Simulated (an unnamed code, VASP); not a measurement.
# SnS2 in two plane-wave programs, part 2 of 3

Aim: how closely do two programs agree when they are given the same cell, functional and k mesh? Of the first pair: The structure shown is the end of the unnamed-code relaxation below.

VASP 6.6.1 and the unnamed code.

So far: The starting structure; the unnamed code: relaxation, PBE with D3(BJ).

## 3. VASP: single point, PBE with D3(BJ), relaxed cell, pair 1

Level of this step: PBE with D3(BJ); plane waves and PAW (Sn_d, S) (VASP).

The same cell, functional and mesh now go to VASP, with its own data sets.

Lines of VASP's logs that name or quote its potential files are left out.

Input file INCAR:

```
SYSTEM = SnS2
PREC = Accurate
ENCUT = 400
EDIFF = 1E-06
NELM = 120
ISMEAR = 0
SIGMA = 0.01
LREAL = .FALSE.
ALGO = Normal
GGA = PE
IVDW = 12
NBANDS = 48
LORBIT = 11
LWAVE = .FALSE.
LCHARG = .FALSE.
ISIF = 2
LDIPOL = .TRUE.
IDIPOL = 3
DIPOL = 0.5 0.5 0.288
LVHAR = .TRUE.
LASPH = .TRUE.
GGA_COMPAT = .FALSE.
EFERMI = MIDGAP
NELMDL = -8
KPAR = 2
```

Input file POSCAR:

```
SnS2
1.0
    3.6678558420      0.0000000000      0.0000000000
   -1.8339279210      3.1764563366      0.0000000000
    0.0000000000      0.0000000000     53.2800288800
Sn S
3 6
Direct
    0.0000000000      0.0000000000      0.1793469439
    0.0000000000      0.0000000000      0.2884758196
    0.0000000000      0.0000000000      0.3976046953
    0.3333333333      0.6666666667      0.2071237686
    0.6666666667      0.3333333333      0.1515244452
    0.3333333333      0.6666666667      0.3162362935
    0.6666666667      0.3333333333      0.2607153457
    0.3333333333      0.6666666667      0.4254271940
    0.6666666667      0.3333333333      0.3698278706
```

Input file KPOINTS:

```
Automatic mesh
0
Gamma
9 9 1
0 0 0
```

PAW data sets: Sn_d and S (PBE family, release 64).

The run is started by

```bash
> mpirun -np 2 vasp_std
```

Numbers of over 12 decimals in the logs are rounded to 6 here.

Output:

```text
[banner, memory and clock lines left out]
running    2 mpi-ranks, on    1 nodes
 distrk:  each k-point on    1 cores,    2 groups
 distr:  one band on    1 cores,    1 groups

 POSCAR found type information on POSCAR SnS
 POSCAR found :  2 types and       9 ions
 LDA part: xc-table for (Slater+PW92), standard interpolation
|                                                                             |
|           W    W    AA    RRRRR   N    N  II  N    N   GGGG   !!!           |
|           W    W   A  A   R    R  NN   N  II  NN   N  G    G  !!!           |
|           W    W  A    A  R    R  N N  N  II  N N  N  G       !!!           |
|           W WW W  AAAAAA  RRRRR   N  N N  II  N  N N  G  GGG   !            |
|           WW  WW  A    A  R   R   N   NN  II  N   NN  G    G                |
|           W    W  A    A  R    R  N    N  II  N    N   GGGG   !!!           |
|                                                                             |
|     One of the lattice vectors is very long (>50 A), but AMIN is rather     |
|     large. This can spoil convergence since charge sloshing might occur     |
|     along the long lattice vector. If problems with convergence are         |
|     observed, try to decrease AMIN to a smaller value (e.g. 0.01).          |
|     Note: This warning only applies if the self-consistency cycle is        |
|     used.                                                                   |
|                                                                             |

 POSCAR, INCAR and KPOINTS ok, starting setup
 FFT: planning ... GRIDC
 FFT: planning ... GRID_SOFT
 FFT: planning ... GRID
 WAVECAR not read
 entering main loop
       N       E                     dE             d eps       ncg     rms          rms(c)
DAV:   1     0.648064343072E+03    0.64806E+03   -0.30067E+04  1360   0.118E+03
DAV:   2     0.507345115679E+02   -0.59733E+03   -0.58167E+03  1440   0.296E+02
DAV:   3    -0.367554847484E+02   -0.87490E+02   -0.86693E+02  1408   0.139E+02
DAV:   4    -0.409050690851E+02   -0.41496E+01   -0.41326E+01  1560   0.344E+01
DAV:   5    -0.410281551314E+02   -0.12309E+00   -0.12301E+00  1688   0.529E+00
DAV:   6    -0.410315437825E+02   -0.33887E-02   -0.33883E-02  1680   0.801E-01
DAV:   7    -0.410316569213E+02   -0.11314E-03   -0.11313E-03  1768   0.138E-01
DAV:   8    -0.410316586756E+02   -0.17543E-05   -0.17541E-05  1600   0.190E-02    0.148E+01
DAV:   9    -0.395775014756E+02    0.14542E+01   -0.30084E+00  1584   0.132E+01    0.106E+01
DAV:  10    -0.395710324585E+02    0.64690E-02   -0.16411E+00  1512   0.569E+00    0.162E+00
DAV:  11    -0.395097347515E+02    0.61298E-01   -0.30870E-01  1552   0.378E+00    0.137E+00
DAV:  12    -0.395121508440E+02   -0.24161E-02   -0.22102E-02  1408   0.604E-01    0.352E-01
DAV:  13    -0.395120189006E+02    0.13194E-03   -0.27962E-03  1632   0.415E-01    0.283E-01
DAV:  14    -0.395122198282E+02   -0.20093E-03   -0.68799E-04  1368   0.117E-01    0.767E-02
[...]
DAV:  19    -0.395123682313E+02   -0.45736E-04   -0.26250E-06  1056   0.549E-03    0.451E-03
DAV:  20    -0.395123870066E+02   -0.18775E-04   -0.67248E-07   936   0.272E-03    0.327E-03
DAV:  21    -0.395124022329E+02   -0.15226E-04   -0.55309E-07   912   0.252E-03    0.253E-03
DAV:  22    -0.395124173869E+02   -0.15154E-04   -0.94101E-07   976   0.265E-03    0.248E-03
DAV:  23    -0.395124191463E+02   -0.17593E-05   -0.62213E-08   880   0.104E-03    0.142E-03
DAV:  24    -0.395124214125E+02   -0.22662E-05   -0.29780E-08   848   0.834E-04    0.763E-04
DAV:  25    -0.395124243688E+02   -0.29563E-05   -0.79557E-08   888   0.779E-04    0.332E-04
DAV:  26    -0.395124247099E+02   -0.34111E-06   -0.12864E-08   840   0.516E-04
   1 F= -.42160237E+02 E0= -.42160237E+02  d E =0.000000E+00
```

Parts of OUTCAR (step 3):

```text
ion  position               nearest neighbor table
   1  0.000  0.000  0.179-   4 2.58   4 2.58   4 2.58   5 2.58   5 2.58   5 2.58
   2  0.000  0.000  0.288-   6 2.58   7 2.58   6 2.58   7 2.58   6 2.58   7 2.58
   3  0.000  0.000  0.398-   9 2.58   9 2.58   9 2.58   8 2.58   8 2.58   8 2.58
   4  0.333  0.667  0.207-   1 2.58   1 2.58   1 2.58
   5  0.667  0.333  0.152-   1 2.58   1 2.58   1 2.58
   6  0.333  0.667  0.316-   2 2.58   2 2.58   2 2.58
   7  0.667  0.333  0.261-   2 2.58   2 2.58   2 2.58
   8  0.333  0.667  0.425-   3 2.58   3 2.58   3 2.58
   9  0.667  0.333  0.370-   3 2.58   3 2.58   3 2.58

  LATTYP: Found a hexagonal cell.
 ALAT       =     3.6678558420
 C/A-ratio  =    14.5262058203

 Subroutine GETGRP returns: Found 12 space group operations
 (whereof  6 operations were pure point group operations)

The static configuration has the point symmetry C_3v.
 The point group associated with its full space group is D_3d.

 Found     12 irreducible k-points:

   k-points           NKPTS =     12   k-points in BZ     NKDIM =     12   number of bands    NBANDS=     48

   dimension x,y,z NGX =    24 NGY =   24 NGZ =  350
   dimension x,y,z NGXF=    48 NGYF=   48 NGZF=  700

   ENCUT  =  400.0 eV  29.40 Ry    5.42 a.u.   5.98  5.98 86.89*2*pi/ulx,y,z

   NELECT =      78.0000    total number of electrons

 k-points in reciprocal lattice and weights: Automatic mesh
   0.00000000  0.00000000  0.00000000       0.012
   0.11111111 -0.00000000  0.00000000       0.074
   0.22222222 -0.00000000  0.00000000       0.074
   0.33333333 -0.00000000  0.00000000       0.074
   0.44444444 -0.00000000  0.00000000       0.074
   0.11111111  0.11111111  0.00000000       0.074
   0.22222222  0.11111111  0.00000000       0.148
   0.33333333  0.11111111  0.00000000       0.148
   0.44444444  0.11111111  0.00000000       0.074
   0.22222222  0.22222222  0.00000000       0.074
   0.33333333  0.22222222  0.00000000       0.148
   0.33333333  0.33333333  0.00000000       0.025

 dipolmoment           0.000000      0.000000     -0.000001 electrons x Angstroem

 average (electrostatic) potential at core
       1-109.3977       2-109.4027       3-109.3977       4 -93.3574       5 -93.3247
       6 -93.3632       7 -93.3632       8 -93.3247       9 -93.3574

 E-fermi :  -2.2158

 k-point     1 :       0.0000    0.0000    0.0000
  band No.  band energies     occupation
    ...
     35      -3.1654      2.00000
     36      -3.1617      2.00000
     37      -3.1617      2.00000
     38      -3.1223      2.00000
     39      -3.1223      2.00000
     40      -0.9005      0.00000
     41      -0.4528      0.00000
     42      -0.0073      0.00000
     43       0.7563      0.00000
     44       0.7967      0.00000
    ...

 k-point     2 :       0.1111   -0.0000    0.0000
  band No.  band energies     occupation
    ...
     35      -3.4906      2.00000
     36      -3.1677      2.00000
     37      -3.0768      2.00000
     38      -3.0487      2.00000
     39      -3.0211      2.00000
     40      -0.3082      0.00000
     41      -0.1358      0.00000
     42       0.0334      0.00000
     43       1.3451      0.00000
     44       1.3997      0.00000
    ...

 k-point     3 :       0.2222   -0.0000    0.0000
  band No.  band energies     occupation
    ...
     35      -3.5137      2.00000
     36      -3.2381      2.00000
     37      -3.1141      2.00000
     38      -3.0768      2.00000
     39      -3.0249      2.00000
     40      -0.5495      0.00000
     41      -0.3165      0.00000
     42      -0.1088      0.00000
     43       1.7102      0.00000
     44       1.8833      0.00000
    ...

 Edisp (eV)   -2.64781

  Total      -0.17089    -0.17089    -0.12317    -0.00000     0.00000     0.00000
  in kB      -0.44106    -0.44106    -0.31790    -0.00000     0.00000     0.00000
  external pressure =       -0.40 kB  Pullay stress =        0.00 kB

  energy-cutoff  :      400.00
  volume of cell :      620.75
      direct lattice vectors                 reciprocal lattice vectors
     3.667855842  0.000000000  0.000000000     0.272638850  0.157408114  0.000000000
    -1.833927921  3.176456337  0.000000000     0.000000000  0.314816227  0.000000000
     0.000000000  0.000000000 53.280028880     0.000000000  0.000000000  0.018768759

 POSITION                                       TOTAL-FORCE (eV/Angst)
 -----------------------------------------------------------------------------------
      0.00000      0.00000      9.55561         0.000000     -0.000000     -0.000079
      0.00000      0.00000     15.37000         0.000000     -0.000000      0.000000
      0.00000      0.00000     21.18439         0.000000     -0.000000      0.000079
     -0.00000      2.11764     11.03556         0.000000     -0.000000     -0.006074
      1.83393      1.05882      8.07323        -0.000000      0.000000      0.005208
     -0.00000      2.11764     16.84908        -0.000000     -0.000000     -0.006167
      1.83393      1.05882     13.89092        -0.000000     -0.000000      0.006167
     -0.00000      2.11764     22.66677         0.000000      0.000000     -0.005208
      1.83393      1.05882     19.70444         0.000000      0.000000      0.006074
 -----------------------------------------------------------------------------------
    total drift:                                0.000000      0.000000     -0.000059

  FREE ENERGIE OF THE ION-ELECTRON SYSTEM (eV)
  ---------------------------------------------------
  free  energy   TOTEN  =       -42.1602370768 eV

  energy  without entropy=      -42.1602370768  energy(sigma->0) =      -42.16023708

 vacuum level on the upper side and lower side of the slab         3.707         3.707

 total charge
# of ion       s       p       d       tot
------------------------------------------
    1        1.021   1.028  10.138  12.186
    2        1.023   1.030  10.138  12.191
    3        1.021   1.028  10.138  12.186
    4        1.367   2.331   0.000   3.698
    5        1.364   2.333   0.000   3.697
    6        1.367   2.331   0.000   3.698
    7        1.367   2.331   0.000   3.698
    8        1.364   2.333   0.000   3.697
    9        1.367   2.331   0.000   3.698
--------------------------------------------------
tot         11.260  17.076  30.414  58.750

[... 3 further parts left out ...]
```

The run ends at a pressure of -0.04 GPa, with forces up to 0.0062 eV/Å.

## 4. Comparison

Known differences besides the potentials themselves: fixed occupations in the unnamed code, narrow Gaussian smearing in VASP; the unnamed code cuts the interaction across the vacuum, VASP repeats the sheet with a dipole correction (LDIPOL); the cutoff is 420 eV in the unnamed code and 400 eV in VASP. Total energies have different zeros and are not compared.

The two programs side by side:

| quantity | unnamed code | VASP | difference |
| --- | --- | --- | --- |
| gap on the k mesh (eV) | 1.471 | 1.479 | -0.008 |

The largest component of a force difference here is 6 meV/Å. A gap on the mesh is an upper bound, since the band edges may lie between its points. Where the cell holds vacuum, a pressure given here is an average over it and none of the material.

## 5. The unnamed code: relaxation, PBE with D3(BJ)

The two programs are compared at the cell with which this relaxation starts, whose forces are those of its first step. This pair takes another cell of the material, with 6 atoms against 9 for the pair before.

The structure compared here is the start of the unnamed-code relaxation; VASP solves that cell, so the two are compared at the walk's first step.

Input file input.yaml:

```yaml
crystal:
  lattice:
    - [3.65, 0.0, 0.0]
    - [-1.825, 3.16099, 0.0]
    - [0.0, 0.0, 24.84]
  atoms:
    - { symbol: Sn, position: [0.0, 0.0, 0.38124] }
    - { symbol: S, position: [0.333333, 0.666667, 0.440419] }
    - { symbol: S, position: [0.666667, 0.333333, 0.322061] }
    - { symbol: Sn, position: [0.0, 0.0, 0.61876] }
    - { symbol: S, position: [0.333333, 0.666667, 0.677939] }
    - { symbol: S, position: [0.666667, 0.333333, 0.559581] }
  periodic: [true, true, false]
kpoints:
  mp_grid: { grid: [9, 9, 1] }
hamiltonian:
  xc: pbe
  dispersion: d3bj
  pseudopotentials: { kind: paw, paw: { folder: soft_1 } }
scf:
  occupations: { method: gaussian, width: 0.02 }
output:
  forces: true
  stress: true
  eigenvalues: true
relax:
  adjacent_minimum: "off"
  f_tol: 0.004
  max_steps: 80
  cell: { stress_2d_tol: 0.01 }
```

The run is started by

```bash
> dft run input.yaml --threads 8 --pin off --max-ram 20480MiB --backend cpu --events-out ev --progress --plain --runs-dir out
```

Output:

```text
[...]
cell:  # Å, volume = 483.1023 Å³
    - [3.667201, 0.0, 0]
    - [-1.833601, 3.175890, 0]
    - [0, 0, 41.48001904]
  atoms:
    - { symbol: Sn, position: [0, 0, 0.229341] }
    - { symbol: S, position: [0.333333, 0.666667, 0.265027] }
    - { symbol: S, position: [0.666667, 0.333333, 0.193599] }
    - { symbol: Sn, position: [0, 0, 0.369501] }
    - { symbol: S, position: [0.333333, 0.666667, 0.405244] }
    - { symbol: S, position: [0.666667, 0.333333, 0.333816] }
[key lines of the parts left out:]
SCF converged after 9 iterations
Free energy (F): -15660.711042 eV
Fermi energy:    -5.962665 eV
P = ½ c Tr σ = -0.0040 N/m
```

Elapsed: 12 s, on 8 threads of Arm Neoverse V2, shared host; peak memory 1.2 GiB.

## 6. VASP: single point, PBE with D3(BJ), start cell, pair 2

The same cell, functional, mesh and smearing now go to VASP, with its own data sets.

Edit INCAR of step 3 so:

```diff
@@ -6,3 +6,3 @@
 ISMEAR = 0
-SIGMA = 0.01
+SIGMA = 0.02
 LREAL = .FALSE.
@@ -11,3 +11,3 @@
 IVDW = 12
-NBANDS = 48
+NBANDS = 32
 LORBIT = 11
@@ -18,3 +18,3 @@
 IDIPOL = 3
-DIPOL = 0.5 0.5 0.288
+DIPOL = 0.5 0.5 0.299
 LVHAR = .TRUE.
```

Input file POSCAR:

```
SnS2
1.0
    3.6499980000      0.0000000000      0.0000000000
   -1.8249990000      3.1609910000      0.0000000000
    0.0000000000      0.0000000000     41.4800190000
Sn S
2 4
Direct
    0.0000000000      0.0000000000      0.2283027402
    0.0000000000      0.0000000000      0.3705398013
    0.3333334388      0.6666668776      0.2637416343
    0.6666667194      0.3333334388      0.1928638220
    0.3333334388      0.6666668776      0.4059787195
    0.6666667194      0.3333334388      0.3351009073
```

KPOINTS is that of step 3.

The run is started by

```bash
> mpirun -np 2 vasp_std
```

Output:

```text
[banner, memory and clock lines left out]
running    2 mpi-ranks, on    1 nodes
[...]
LDA part: xc-table for (Slater+PW92), standard interpolation
 POSCAR, INCAR and KPOINTS ok, starting setup
[...]
entering main loop
       N       E                     dE             d eps       ncg     rms          rms(c)
DAV:   1     0.396794088341E+03    0.39679E+03   -0.19956E+04   936   0.112E+03
DAV:   2     0.248681033036E+02   -0.37193E+03   -0.36666E+03  1024   0.277E+02
DAV:   3    -0.252604703383E+02   -0.50129E+02   -0.49893E+02   920   0.125E+02
DAV:   4    -0.273229678526E+02   -0.20625E+01   -0.20575E+01  1040   0.292E+01
[...]
DAV:  23    -0.263472231868E+02   -0.25799E-05   -0.40121E-08   656   0.116E-03    0.816E-04
DAV:  24    -0.263472283372E+02   -0.51504E-05   -0.82364E-08   616   0.144E-03    0.751E-04
DAV:  25    -0.263472285208E+02   -0.18354E-06   -0.11049E-08   576   0.589E-04
   1 F= -.28017619E+02 E0= -.28017619E+02  d E =0.000000E+00
```

OUTCAR, selected parts (step 6):

```text
 Edisp (eV)   -1.67039

  Total       0.94058     0.94058     0.94516     0.00000     0.00000     0.00000
  in kB       3.14886     3.14886     3.16419     0.00000     0.00000     0.00000
  external pressure =        3.15 kB  Pullay stress =        0.00 kB

 POSITION                                       TOTAL-FORCE (eV/Angst)
 -----------------------------------------------------------------------------------
      0.00000      0.00000      9.47000        -0.000000     -0.000000      0.028618
      0.00000      0.00000     15.37000         0.000000      0.000000     -0.028618
     -0.00000      2.10733     10.94001        -0.000000      0.000000      0.197180
      1.82500      1.05366      8.00000        -0.000000      0.000000     -0.198627
     -0.00000      2.10733     16.84000         0.000000      0.000000      0.198627
      1.82500      1.05366     13.89999        -0.000000     -0.000000     -0.197180
 -----------------------------------------------------------------------------------
    total drift:                                0.000000     -0.001019     -0.000063

  FREE ENERGIE OF THE ION-ELECTRON SYSTEM (eV)
  ---------------------------------------------------
  free  energy   TOTEN  =       -28.0176191189 eV

  energy  without entropy=      -28.0176191189  energy(sigma->0) =      -28.01761912

[... 3 further parts left out ...]
[key lines of the parts left out:]
E-fermi :  -2.7175
```

The run ends at a pressure of 0.32 GPa, with forces up to 0.20 eV/Å.

## 7. Comparison

What differs besides the data sets and the points named for the pairs above, as far as they apply: the unnamed code takes its cutoff from its data sets, VASP runs at 400 eV. Total energies have different zeros and are not compared.

Forces (eV/Å; atoms numbered as in POSCAR):

| atom | unnamed code x, y, z | VASP x, y, z |
| --- | --- | --- |
| Sn1 | 0.000, 0.000, 0.029 | 0.000, 0.000, 0.029 |
| Sn2 | 0.000, 0.000, -0.029 | 0.000, 0.000, -0.029 |
| S3 | 0.000, 0.000, 0.203 | 0.000, 0.000, 0.197 |
| S4 | 0.000, 0.000, -0.204 | 0.000, 0.000, -0.199 |
| S5 | 0.000, 0.000, 0.204 | 0.000, 0.000, 0.199 |
| S6 | 0.000, 0.000, -0.203 | 0.000, 0.000, -0.197 |

The forces differ by 2.6 meV/Å r.m.s., which is 2.8 % of the r.m.s. force of 0.094 eV/Å (both taken over all components). Where the cell holds vacuum, a pressure given here is an average over it and none of the material.

(Part 2 of 3 ends here.)

[Lines on the potential files, build, host, timing and source positions are cut from VASP's logs without a mark.]

[Logs are printed without paths, hosts, clocks, repeated set-up lines and the standing remarks that a program may print on its own settings, such as how far it seeks lower states.]

[Hosts, paths, dates, database ids (printed as entryN), source tags and the programs' standing remarks are cut or masked in the printed files.]

[VASP runs that did not converge can be left out without a line of their own.]
